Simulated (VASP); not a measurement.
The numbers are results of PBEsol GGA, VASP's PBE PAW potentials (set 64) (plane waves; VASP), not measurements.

Gaps are without spin-orbit coupling.

### Question
Order these relaxed crystals by band gap, smallest first: AlN, F-43m (216); KI, Fm-3m (225); AlInSb2, P-4m2 (115); LiH, Fm-3m (225).

### Answer
AlInSb2, P-4m2 (115) (0.51 eV), LiH, Fm-3m (225) (2.73 eV), AlN, F-43m (216) (3.18 eV), KI, Fm-3m (225) (3.86 eV)
